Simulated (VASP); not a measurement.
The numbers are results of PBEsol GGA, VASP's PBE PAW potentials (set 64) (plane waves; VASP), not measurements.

Input for VASP

### INCAR
```
SYSTEM = SiC
PREC = Accurate; ENCUT = 520; LREAL = .FALSE.
LASPH = .TRUE.; NBANDS = 93
EDIFF = 1E-7; NELM = 100; ALGO = Normal
ISMEAR = 0; SIGMA = 0.01
GGA = PS
LWAVE = .FALSE.; LCHARG = .FALSE.; NEDOS = 1001
LOPTICS = .TRUE.; CSHIFT = 0.1
```

**KPOINTS**
```
K-points
0
gamma
 15 15 3
0 0 0
```

### POSCAR
```
SiC
1
    1.5398923097    -2.6671713029     0.0000000000
    1.5398923097     2.6671713029     0.0000000000
   -0.0000000000     0.0000000000    15.1165735175
Si C
6 6
Direct
  1.0000000000   0.0000000000   0.9998414814
  1.0000000000   0.0000000000   0.4998414814
  0.6666670000   0.3333330000   0.8331051939
  0.3333330000   0.6666670000   0.3331051939
  0.6666670000   0.3333330000   0.1666218329
  0.3333330000   0.6666670000   0.6666218329
  1.0000000000   0.0000000000   0.8744638273
  0.0000000000   0.0000000000   0.3744638273
  0.6666670000   0.3333330000   0.7080796717
  0.3333330000   0.6666670000   0.2080796717
  0.6666670000   0.3333330000   0.0415879928
  0.3333330000   0.6666670000   0.5415879928
```

POTCAR, in this order: Si C (PBE.64 set). Program: vasp_std.

Output

OSZICAR:
```
       N       E                     dE             d eps       ncg     rms          rms(c)
DAV:   1     0.832696943775E+02    0.83270E+02   -0.18037E+04 10044   0.460E+02
DAV:   2    -0.993233737210E+02   -0.18259E+03   -0.17233E+03 12133   0.121E+02
DAV:   3    -0.106247524213E+03   -0.69242E+01   -0.68005E+01 12200   0.191E+01
DAV:   4    -0.106281095012E+03   -0.33571E-01   -0.33559E-01 12024   0.149E+00
DAV:   5    -0.106281212092E+03   -0.11708E-03   -0.11708E-03 11888   0.917E-02    0.214E+01
DAV:   6    -0.958976425643E+02    0.10384E+02   -0.40157E+00 11339   0.773E+00    0.931E+00
DAV:   7    -0.955952019409E+02    0.30244E+00   -0.24082E+00 12432   0.342E+00    0.422E+00
DAV:   8    -0.955134800141E+02    0.81722E-01   -0.64613E-02 11275   0.716E-01    0.104E+00
DAV:   9    -0.955050078890E+02    0.84721E-02   -0.92755E-03 11656   0.274E-01    0.170E-01
DAV:  10    -0.955053356539E+02   -0.32776E-03   -0.12780E-03 11550   0.751E-02    0.906E-02
DAV:  11    -0.955053560739E+02   -0.20420E-04   -0.26400E-05 11744   0.132E-02    0.188E-02
DAV:  12    -0.955053544849E+02    0.15889E-05   -0.46011E-06 11216   0.562E-03    0.169E-02
DAV:  13    -0.955053550059E+02   -0.52097E-06   -0.79298E-07 11520   0.257E-03    0.305E-03
DAV:  14    -0.955053548109E+02    0.19498E-06   -0.13602E-07 10136   0.803E-04    0.113E-03
DAV:  15    -0.955053548219E+02   -0.10965E-07   -0.25446E-09  6032   0.129E-04
   1 F= -.95505355E+02 E0= -.95505355E+02  d E =-.472659E-16
 imaginary and real dielectric function
```

### OUTCAR
```
------------------------ aborting loop because EDIFF is reached ----------------------------------------
  FORCE on cell =-STRESS in cart. coord.  units (eV):
  Direction    XX          YY          ZZ          XY          YZ          ZX
  --------------------------------------------------------------------------------------
  Total        0.1244659      0.1244658     -0.0698346      0.0000000      0.0000000      0.0000000
  in kB        1.6059655      1.6059650     -0.9010661      0.0000000      0.0000000      0.0000000
  external PRESSURE =       0.7702881 kB  Pullay stress =       0.0000000 kB
  volume of cell :      124.17
      direct lattice vectors                 reciprocal lattice vectors
     1.539892310 -2.667171303  0.000000000     0.324698030 -0.187464524  0.000000000
     1.539892310  2.667171303  0.000000000     0.324698030  0.187464524  0.000000000
     0.000000000  0.000000000 15.116573517     0.000000000  0.000000000  0.066152558
  FREE ENERGIE OF THE ION-ELECTRON SYSTEM (eV)
  ---------------------------------------------------
  free  energy   TOTEN  =       -95.5053548219 eV

  energy  without entropy=      -95.5053548219  energy(sigma->0) =      -95.50535482

 plasma frequency squared (from intraband transitions) (eV^2)
  --------------------------------------------------------------------------------------
       0.000       0.000       0.000
       0.000       0.000       0.000
       0.000       0.000       0.000

 plasma frequency squared (from interband transitions, int dw w eps(2)(w)) (eV^2)
  --------------------------------------------------------------------------------------
     450.011       0.000       0.000      -0.000       0.000       0.000
       0.000       0.000     450.011       0.000      -0.000       0.000
       0.000      -0.000      -0.000      -0.000     450.356       0.000
```
(Selected blocks of OUTCAR.)

The compound is SiC in the 6h structure. It was relaxed first.
